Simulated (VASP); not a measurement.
These are PBEsol GGA, VASP's PBE PAW potentials (set 64) (plane waves; VASP) values and carry that method's errors.

A VASP calculation is set up with these files.

File KPOINTS:
```
K-points
0
G
15 15 15
```

POSCAR:
```
Ru
1
    0.0000000000     1.9150000000     1.9150000000
    1.9150000000     0.0000000000     1.9150000000
    1.9150000000     1.9150000000     0.0000000000
Ru
1
Direct
  0.0000000000   0.0000000000   0.0000000000
```

### INCAR
```
! general
SYSTEM =Ru
PREC   =Accurate
ENCUT  =400   ! plane-wave cut-off (eV)
LREAL  =F
LASPH  =T   ! aspherical one-centre terms

! electronic loop
EDIFF  =1E-6   ! SCF stop (eV)
NELM   =100   ! most electronic steps
ALGO   =Normal   ! blocked Davidson
LMAXMIX=4   ! l cut-off of mixed one-centre charges

! smearing
ISMEAR =1
SIGMA  =0.1   ! width (eV)

! functional
GGA    =PS

! ions
IBRION =2   ! conjugate gradients
NSW    =60
ISIF   =3   ! ions, shape and volume
EDIFFG =-0.01   ! ionic stop

! output
LWAVE  =F
LCHARG =F
```

POTCAR, in this order: Ru_pv (PBE.64 set). Program: vasp_std.

Output of the run:

OUTCAR:
```
 ion  position               nearest neighbor table
   1  0.000  0.000  0.000-
  LATTYP: Found a face centered cubic cell.
 ALAT       =     3.8300000000
 Subroutine PRICEL returns:
 Original cell was already a primitive cell.
 Subroutine GETGRP returns: Found 48 space group operations
The static configuration has the point symmetry O_h .
The dynamic configuration has the point symmetry O_h .
 Subroutine INISYM returns: Found 48 space group operations
 Subroutine IBZKPT returns following result:
 Found    120 irreducible k-points:

 Following reciprocal coordinates:
            Coordinates               Weight
  0.000000  0.000000  0.000000      1.000000
  0.066667  0.000000  0.000000      8.000000
  0.133333  0.000000  0.000000      8.000000
  0.200000  0.000000  0.000000      8.000000
  0.266667  0.000000  0.000000      8.000000
  0.333333  0.000000  0.000000      8.000000
  0.400000  0.000000  0.000000      8.000000
  0.466667  0.000000  0.000000      8.000000
  0.066667  0.066667  0.000000      6.000000
  0.133333  0.066667  0.000000     24.000000
...
```

OSZICAR:
```
       N       E                     dE             d eps       ncg     rms          rms(c)
DAV:   1     0.810574903175E+02    0.81057E+02   -0.76012E+03  2664   0.111E+03
DAV:   2    -0.989527428679E+01   -0.90953E+02   -0.87900E+02  2723   0.310E+02
DAV:   3    -0.108420917654E+02   -0.94682E+00   -0.93864E+00  3129   0.355E+01
DAV:   4    -0.108454712864E+02   -0.33795E-02   -0.33734E-02  2978   0.226E+00
DAV:   5    -0.108455001754E+02   -0.28889E-04   -0.28884E-04  3157   0.171E-01    0.126E+01
DAV:   6    -0.100730800494E+02    0.77242E+00   -0.17860E+00  2973   0.173E+01    0.291E+00
DAV:   7    -0.100295639374E+02    0.43516E-01   -0.20405E-01  2994   0.445E+00    0.643E-01
DAV:   8    -0.100248433847E+02    0.47206E-02   -0.68940E-03  2829   0.121E+00    0.319E-01
DAV:   9    -0.100242195430E+02    0.62384E-03   -0.38849E-04  3027   0.270E-01    0.220E-02
DAV:  10    -0.100242298820E+02   -0.10339E-04   -0.53301E-06  2901   0.277E-02    0.773E-03
DAV:  11    -0.100242296352E+02    0.24676E-06   -0.61801E-07  1812   0.888E-03
   1 F= -.10024230E+02 E0= -.10024042E+02  d E =-.100242E+02
       N       E                     dE             d eps       ncg     rms          rms(c)
DAV:   1    -0.181332968570E+02   -0.81091E+01   -0.17155E+02  2787   0.188E+02    0.458E+01
DAV:   2    -0.101665194619E+02    0.79668E+01   -0.15791E+01  2733   0.580E+01    0.586E+00
DAV:   3    -0.957970801832E+01    0.58681E+00   -0.24854E+00  2913   0.197E+01    0.806E+00
DAV:   4    -0.963963933740E+01   -0.59931E-01   -0.60240E-02  2910   0.252E+00    0.266E+00
DAV:   5    -0.965356741816E+01   -0.13928E-01   -0.16128E-02  2931   0.138E+00    0.370E-01
DAV:   6    -0.965319404988E+01    0.37337E-03   -0.23541E-04  2787   0.188E-01    0.335E-02
DAV:   7    -0.965319371907E+01    0.33081E-06   -0.11569E-05  2955   0.456E-02    0.402E-03
DAV:   8    -0.965319442221E+01   -0.70314E-06   -0.37948E-07  1451   0.852E-03
   2 F= -.96531944E+01 E0= -.96531826E+01  d E =0.371035E+00
       N       E                     dE             d eps       ncg     rms          rms(c)
DAV:   1    -0.154948502504E+02   -0.58417E+01   -0.11637E+02  2688   0.168E+02    0.159E+01
DAV:   2    -0.100719669637E+02    0.54229E+01   -0.14003E+01  2694   0.482E+01    0.806E+00
DAV:   3    -0.100051561715E+02    0.66811E-01   -0.53930E-01  2898   0.916E+00    0.338E+00
DAV:   4    -0.100479104847E+02   -0.42754E-01   -0.16048E-02  2904   0.145E+00    0.142E+00
DAV:   5    -0.100601093520E+02   -0.12199E-01   -0.79152E-03  2985   0.967E-01    0.160E-01
DAV:   6    -0.100599058022E+02    0.20355E-03   -0.17272E-04  2766   0.186E-01    0.216E-02
DAV:   7    -0.100599066610E+02   -0.85882E-06   -0.15155E-06  2446   0.169E-02
   3 F= -.10059907E+02 E0= -.10059715E+02  d E =-.356770E-01
       N       E                     dE             d eps       ncg     rms          rms(c)
DAV:   1    -0.100618628707E+02   -0.19571E-02   -0.34823E-02  2688   0.278E+00    0.376E-01
DAV:   2    -0.100600651944E+02    0.17977E-02   -0.45382E-03  2709   0.888E-01    0.538E-02
DAV:   3    -0.100600400798E+02    0.25115E-04   -0.17513E-04  2922   0.165E-01    0.361E-02
DAV:   4    -0.100600608337E+02   -0.20754E-04   -0.14135E-05  2895   0.422E-02    0.416E-03
DAV:   5    -0.100600607169E+02    0.11676E-06   -0.22503E-07  1575   0.671E-03
   4 F= -.10060061E+02 E0= -.10059869E+02  d E =-.358311E-01
       N       E                     dE             d eps       ncg     rms          rms(c)
DAV:   1    -0.100602935688E+02   -0.23274E-03   -0.45494E-03  2691   0.101E+00    0.135E-01
DAV:   2    -0.100600593541E+02    0.23421E-03   -0.58620E-04  2706   0.319E-01    0.197E-02
DAV:   3    -0.100600562678E+02    0.30863E-05   -0.23722E-05  2937   0.608E-02    0.129E-02
DAV:   4    -0.100600600100E+02   -0.37422E-05   -0.18943E-06  2642   0.157E-02    0.158E-03
DAV:   5    -0.100600599507E+02    0.59310E-07   -0.48613E-08  1329   0.309E-03
   5 F= -.10060060E+02 E0= -.10059869E+02  d E =-.358303E-01
       N       E                     dE             d eps       ncg     rms          rms(c)
DAV:   1    -0.100609126720E+02   -0.85266E-03   -0.17089E-02  2688   0.195E+00    0.259E-01
DAV:   2    -0.100600458003E+02    0.86687E-03   -0.21922E-03  2703   0.616E-01    0.388E-02
DAV:   3    -0.100600289604E+02    0.16840E-04   -0.93418E-05  2928   0.121E-01    0.247E-02
DAV:   4    -0.100600335061E+02   -0.45457E-05   -0.74743E-06  2907   0.315E-02    0.338E-03
DAV:   5    -0.100600336226E+02   -0.11648E-06   -0.23967E-07  1401   0.696E-03
   6 F= -.10060034E+02 E0= -.10059842E+02  d E =0.263281E-04
       N       E                     dE             d eps       ncg     rms          rms(c)
DAV:   1    -0.100605239415E+02   -0.49044E-03   -0.89133E-03  2688   0.141E+00    0.190E-01
DAV:   2    -0.100600640175E+02    0.45992E-03   -0.11556E-03  2703   0.448E-01    0.275E-02
DAV:   3    -0.100600577016E+02    0.63159E-05   -0.46132E-05  2925   0.848E-02    0.181E-02
DAV:   4    -0.100600641140E+02   -0.64124E-05   -0.36820E-06  2907   0.217E-02    0.218E-03
DAV:   5    -0.100600640336E+02    0.80391E-07   -0.71852E-08  1332   0.382E-03
   7 F= -.10060064E+02 E0= -.10059873E+02  d E =-.408297E-05
```

**OUTCAR**
```
------------------------ aborting loop because EDIFF is reached ----------------------------------------
  FORCE on cell =-STRESS in cart. coord.  units (eV):
  Direction    XX          YY          ZZ          XY          YZ          ZX
  --------------------------------------------------------------------------------------
  Total       -0.0000907     -0.0000907     -0.0000907      0.0000000      0.0000000      0.0000000
  in kB       -0.0108842     -0.0108842     -0.0108842      0.0000000      0.0000000      0.0000000
  external PRESSURE =      -0.0108842 kB  Pullay stress =       0.0000000 kB
  volume of cell :       13.35
      direct lattice vectors                 reciprocal lattice vectors
     0.000000000  1.882917757  1.882917757    -0.265545321  0.265545321  0.265545321
     1.882917757  0.000000000  1.882917757     0.265545321 -0.265545321  0.265545321
     1.882917757  1.882917757 -0.000000000     0.265545321  0.265545321 -0.265545321
 POSITION                                       TOTAL-FORCE (eV/Angst)
 -----------------------------------------------------------------------------------
      0.00000      0.00000      0.00000         0.000000      0.000000     -0.000000
 -----------------------------------------------------------------------------------
    total drift:                                0.000000     -0.000000      0.000000
  FREE ENERGIE OF THE ION-ELECTRON SYSTEM (eV)
  ---------------------------------------------------
  free  energy   TOTEN  =       -10.0600640336 eV

  energy  without entropy=      -10.0594903531  energy(sigma->0) =      -10.05987281

 reached required accuracy - stopping structural energy minimisation
```
(Selected blocks of OUTCAR.)

**CONTCAR**
```
Ru
   1.00000000000000
     0.0000000000000000    1.8829177570383855    1.8829177570383855
     1.8829177570383855    0.0000000000000000    1.8829177570383855
     1.8829177570383855    1.8829177570383855   -0.0000000000000000
  Ru
     1
Direct
     0.0000000000000000    0.0000000000000000    0.0000000000000000
```

File OUTCAR:
```
 val. band max:       12.8686749706   @ k =   0.0667   0.0667   0.0000

 cond. band min:      12.8989069953   @ k =  -0.2667   0.2667   0.0000


 Fermi energy:        12.8807090528

 k-point     1 :       0.0000    0.0000    0.0000
  band No.  band energies     occupation
      1     -29.4554      2.00000
      2     -29.4554      2.00000
      3     -29.4554      2.00000
      4       4.8361      2.00000
      5      10.2638      2.00000
      6      10.2638      2.00000
      7      10.2638      2.00000
      8      12.7970      1.99806
      9      12.7970      1.99806
     10      23.3025      0.00000
     11      27.9268      0.00000

 k-point     2 :       0.0667    0.0000    0.0000
  band No.  band energies     occupation
      1     -29.5074      2.00000
      2     -29.4622      2.00000
      3     -29.4622      2.00000
      4       5.0296      2.00000
      5      10.1615      2.00000
      6      10.3455      2.00000
      7      10.3455      2.00000
      8      12.7438      2.06569
      9      12.7438      2.06569
     10      23.3022      0.00000
     11      28.2555      0.00000

 k-point     3 :       0.1333    0.0000    0.0000
  band No.  band energies     occupation
      1     -29.6523      2.00000
      2     -29.4813      2.00000
      3     -29.4813      2.00000
      4       5.5669      2.00000
      5       9.9296      2.00000
      6      10.5426      2.00000
      7      10.5426      2.00000
      8      12.6485      2.00494
      9      12.6485      2.00494
     10      23.3017      0.00000
     11      29.1108      0.00000

 k-point     4 :       0.2000    0.0000    0.0000
  band No.  band energies     occupation
      1     -29.8620      2.00000
      2     -29.5089      2.00000
      3     -29.5089      2.00000
      4       6.2797      2.00000
      5       9.8003      2.00000
      6      10.6957      2.00000
      7      10.6957      2.00000
      8      12.7033      2.03091
      9      12.7033      2.03092
...
```

Energy and stress use the plane-wave basis of the starting cell.

The structure comes from a measured Ru entry (Fm-3m) of the Crystallography Open Database, whose conditions weren't checked. This run relaxes it. Symmetry was kept, so distortions that lower it aren't found.
